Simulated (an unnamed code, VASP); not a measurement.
# Cross-check of GeS (puckered GeS monolayer) between VASP and the unnamed code, part 2 of 2

One calculation is typed for both programs; each brings its own data sets. How far apart do they land? Of the first pair: The structure shown is the start of the unnamed-code relaxation below; VASP solves that cell, so the two are compared at the walk's first step.

VASP 6.6.1 and the unnamed code.

So far: Set-up; the unnamed code: relaxation, PBE with D3(BJ); VASP: single point, PBE with D3(BJ), start cell, pair 1.

**3. VASP: single point, PBE with D3(BJ), start cell, pair 1 (continued)**

Level of this step: PBE with D3(BJ); plane waves and PAW (Ge_d, S) (VASP).

Numbers of over 12 decimals in the logs are rounded to 6 here.

OUTCAR, selected parts (step 3):

```text
ion  position               nearest neighbor table
   1  0.060  0.000  0.466-   4 2.40   3 2.50   3 2.50
   2  0.560  0.500  0.534-   3 2.40   4 2.50   4 2.50
   3  0.440  0.500  0.469-   2 2.40   1 2.50   1 2.50
   4  0.940  0.000  0.531-   1 2.40   2 2.50   2 2.50

  LATTYP: Found a simple orthorhombic cell.
 ALAT       =     3.6700000000
 B/A-ratio  =     1.2179836512
 C/A-ratio  =     9.7656675749

 Subroutine GETGRP returns: Found  4 space group operations
 (whereof  2 operations were pure point group operations)

The static configuration has the point symmetry C_1h.
 The point group associated with its full space group is C_2v.

 Found     25 irreducible k-points:

   k-points           NKPTS =     25   k-points in BZ     NKDIM =     25   number of bands    NBANDS=     26

   dimension x,y,z NGX =    30 NGY =   24 NGZ =  240
   dimension x,y,z NGXF=    60 NGYF=   48 NGZF=  480

   ENCUT  =  410.0 eV  30.13 Ry    5.49 a.u.   7.38  6.06 59.17*2*pi/ulx,y,z

   NELECT =      40.0000    total number of electrons

 k-points in reciprocal lattice and weights: Automatic mesh
   0.00000000  0.00000000  0.00000000       0.016
   0.12500000  0.00000000  0.00000000       0.031
   0.25000000  0.00000000  0.00000000       0.031
   0.37500000  0.00000000  0.00000000       0.031
   0.50000000  0.00000000  0.00000000       0.016
   0.00000000  0.12500000  0.00000000       0.031
   0.12500000  0.12500000  0.00000000       0.062
   0.25000000  0.12500000  0.00000000       0.062
   0.37500000  0.12500000  0.00000000       0.062
[...]
0.37500000  0.50000000  0.00000000       0.031
   0.50000000  0.50000000  0.00000000       0.016

 dipolmoment           0.000000      0.000000     -0.000000 electrons x Angstroem

 average (electrostatic) potential at core
       1 -82.5236       2 -82.5236       3 -94.9028       4 -94.9028

 E-fermi :  -2.8918

 k-point     1 :       0.0000    0.0000    0.0000
  band No.  band energies     occupation
    ...
     16      -7.2146      2.00000
     17      -6.4421      2.00000
     18      -5.2837      2.00000
     19      -5.1046      2.00000
     20      -3.9455      2.00000
     21      -1.6905      0.00000
     22      -0.6411      0.00000
     23      -0.0321      0.00000
     24       0.7006      0.00000
     25       0.8732      0.00000
    ...

 k-point     2 :       0.1250    0.0000    0.0000
  band No.  band energies     occupation
    ...
     16      -6.9308      2.00000
     17      -6.3722      2.00000
     18      -5.1115      2.00000
     19      -4.9390      2.00000
     20      -4.1161      2.00000
     21      -1.5602      0.00000
     22      -0.5689      0.00000
     23      -0.3762      0.00000
     24       0.4771      0.00000
     25       0.9715      0.00000
    ...

 k-point     3 :       0.2500    0.0000    0.0000
  band No.  band energies     occupation
    ...
     16      -6.3017      2.00000
     17      -6.1735      2.00000
     18      -5.1588      2.00000
     19      -4.4875      2.00000
     20      -4.1925      2.00000
     21      -1.2121      0.00000
     22      -1.1319      0.00000
     23      -0.4925      0.00000
     24       0.0703      0.00000
     25       1.1510      0.00000
    ...

 Edisp (eV)   -0.85416

  Total      -1.50146    -1.00440    -0.14315     0.00000     0.00000     0.00000
  in kB      -4.09150    -2.73700    -0.39008     0.00000     0.00000     0.00000
  external pressure =       -2.41 kB  Pullay stress =        0.00 kB

  energy-cutoff  :      410.00
  volume of cell :      587.95
      direct lattice vectors                 reciprocal lattice vectors
     4.470000000  0.000000000  0.000000000     0.223713647  0.000000000  0.000000000
     0.000000000  3.670000000  0.000000000     0.000000000  0.272479564  0.000000000
     0.000000000  0.000000000 35.840000000     0.000000000  0.000000000  0.027901786

 POSITION                                       TOTAL-FORCE (eV/Angst)
 -----------------------------------------------------------------------------------
      0.26820      0.00000     16.70000         0.135221      0.000000     -0.061968
      2.50320      1.83500     19.14000         0.135221      0.000000      0.061968
      1.96680      1.83500     16.80000        -0.135221      0.000000      0.078083
      4.20180      0.00000     19.04000        -0.135221      0.000000     -0.078083
 -----------------------------------------------------------------------------------
    total drift:                                0.004742      0.000000     -0.000030

  FREE ENERGIE OF THE ION-ELECTRON SYSTEM (eV)
  ---------------------------------------------------
  free  energy   TOTEN  =       -19.0307847188 eV

  energy  without entropy=      -19.0307846957  energy(sigma->0) =      -19.03078471

 vacuum level on the upper side and lower side of the slab         1.371         1.371

 total charge
# of ion       s       p       d       tot
------------------------------------------
    1        1.319   0.789  10.029  12.136
    2        1.319   0.789  10.029  12.136
    3        1.354   2.332   0.000   3.686
    4        1.354   2.332   0.000   3.686
--------------------------------------------------
tot          5.346   6.241  20.057  31.644

[... 3 further parts left out ...]
```

**4. Differences**

Known differences besides the potentials themselves: the unnamed code cuts the interaction across the vacuum, VASP repeats the sheet with a dipole correction (LDIPOL); the cutoff is 420 eV in the unnamed code and 410 eV in VASP. Total energies have different zeros and are not compared.

Forces (eV/Å; atoms numbered as in POSCAR):

| atom | unnamed code x, y, z | VASP x, y, z |
| --- | --- | --- |
| Ge1 | 0.139, 0.000, -0.073 | 0.135, 0.000, -0.062 |
| Ge2 | 0.139, 0.000, 0.073 | 0.135, 0.000, 0.062 |
| S3 | -0.139, 0.000, 0.075 | -0.135, 0.000, 0.078 |
| S4 | -0.139, 0.000, -0.075 | -0.135, 0.000, -0.078 |

The forces differ by 5.3 meV/Å r.m.s., which is 6.0 % of the r.m.s. force of 0.088 eV/Å (both taken over all components). Where the cell holds vacuum, a pressure given here is an average over it and none of the material.

**5. The unnamed code: relaxation, PBE with D3(BJ)**

This run makes the geometry at which the two programs are then compared.

The structure compared here is the end of the unnamed-code relaxation.

This is the run of step 2 again, met here at its other cell.

**6. VASP: single point, PBE with D3(BJ), relaxed cell, pair 2**

The same cell, functional, mesh and smearing now go to VASP, with its own data sets.

Input file INCAR:

```
SYSTEM = GeS
PREC = Accurate
ENCUT = 410
EDIFF = 1E-06
NELM = 120
ISMEAR = -1
SIGMA = 0.05
LREAL = .FALSE.
ALGO = Normal
GGA = PE
IVDW = 12
NBANDS = 26
LORBIT = 11
LWAVE = .FALSE.
LCHARG = .FALSE.
ISIF = 2
LDIPOL = .TRUE.
IDIPOL = 3
DIPOL = 0.5 0.5 0.5
LVHAR = .TRUE.
LASPH = .TRUE.
GGA_COMPAT = .FALSE.
EFERMI = MIDGAP
NELMDL = -8
KPAR = 2
```

Input file POSCAR:

```
GeS
1.0
    4.2842200650      0.0000000000      0.0000000000
    0.0000000000      3.6865227722      0.0000000000
    0.0000000000      0.0000000000     35.8400000019
Ge S
2 2
Direct
    0.0577855259      0.0000000000      0.4643352882
    0.5577855259      0.5000000000      0.5356647118
    0.4422144741      0.5000000000      0.4699214114
    0.9422144741      0.0000000000      0.5300785886
```

Input file KPOINTS:

```
Automatic mesh
0
Gamma
8 8 1
0 0 0
```

PAW data sets: Ge_d and S (PBE family, release 64).

Command:

```
> mpirun -np 2 vasp_std
```

The program printed:

```text
[... set-up lines as in an earlier step ...]
 entering main loop
       N       E                     dE             d eps       ncg     rms          rms(c)
DAV:   1     0.266652377645E+03    0.26665E+03   -0.16113E+04  1524   0.119E+03
DAV:   2     0.240234451144E+02   -0.24263E+03   -0.23740E+03  1828   0.252E+02
DAV:   3    -0.169365385685E+02   -0.40960E+02   -0.40621E+02  1846   0.119E+02
DAV:   4    -0.186262340200E+02   -0.16897E+01   -0.16842E+01  1662   0.301E+01
[...]
DAV:  24    -0.181805455692E+02   -0.70645E-05   -0.24887E-07  1098   0.140E-03    0.428E-04
DAV:  25    -0.181805471594E+02   -0.15901E-05   -0.26994E-08  1162   0.786E-04    0.285E-04
DAV:  26    -0.181805480267E+02   -0.86732E-06   -0.12854E-08  1020   0.640E-04
   1 F= -.19061937E+02 E0= -.19061937E+02  d E =-.143563E-07
```

Hardware: 2 MPI ranks of Intel Xeon Platinum 8559C (Emerald Rapids), shared host.

From OUTCAR (step 6):

```text
 Edisp (eV)   -0.88139

  Total      -0.10891    -0.12275    -0.13472     0.00000     0.00000     0.00000
  in kB      -0.30826    -0.34745    -0.38132     0.00000     0.00000     0.00000
  external pressure =       -0.35 kB  Pullay stress =        0.00 kB

 POSITION                                       TOTAL-FORCE (eV/Angst)
 -----------------------------------------------------------------------------------
      0.24757      0.00000     16.64178        -0.002384      0.000000      0.005717
      2.38968      1.84326     19.19822        -0.002384      0.000000     -0.005717
      1.89454      1.84326     16.84198         0.002384      0.000000     -0.001666
      4.03665      0.00000     18.99802         0.002384      0.000000      0.001666
 -----------------------------------------------------------------------------------
    total drift:                                0.002721      0.000000      0.000068

  FREE ENERGIE OF THE ION-ELECTRON SYSTEM (eV)
  ---------------------------------------------------
  free  energy   TOTEN  =       -19.0619368118 eV

  energy  without entropy=      -19.0619367975  energy(sigma->0) =      -19.06193680

[... 1 part as in an earlier step ...]

[... 2 further parts left out ...]
[key lines of the parts left out:]
E-fermi :  -2.6612
```

**7. Comparison**

The two programs side by side:

| quantity | unnamed code | VASP | difference |
| --- | --- | --- | --- |
| gap on the k mesh (eV) | 1.591 | 1.592 | -0.001 |

The largest component of a force difference here is 9 meV/Å. A gap on the mesh is an upper bound, since the band edges may lie between its points. Where the cell holds vacuum, a pressure given here is an average over it and none of the material.

**8. What came out**

```yaml
r_m_s_force_difference_single_point_pbe_with_d3_bj_start_cell_pair_1: 5.3 meV/Å
difference_in_gap_on_the_k_mesh_single_point_pbe_with_d3_bj_relaxed_cell_pair_2: -0.0013 eV
```

**Reading.** The r.m.s. force difference is 5.3 meV/Å (single point, PBE with D3(BJ), start cell, pair 1), within the 12 meV/Å picked in this series as the mark of a large difference. How closely two codes agree says nothing of how well the functional describes the real material.

[Lines on the potential files, build, host, timing and source positions are cut from VASP's logs without a mark.]

[Logs are printed without paths, hosts, clocks, repeated set-up lines and the standing remarks that a program may print on its own settings, such as how far it seeks lower states.]

[Hosts, paths, dates, database ids (printed as entryN), source tags and the programs' standing remarks are cut or masked in the printed files.]

[VASP runs that did not converge can be left out without a line of their own.]
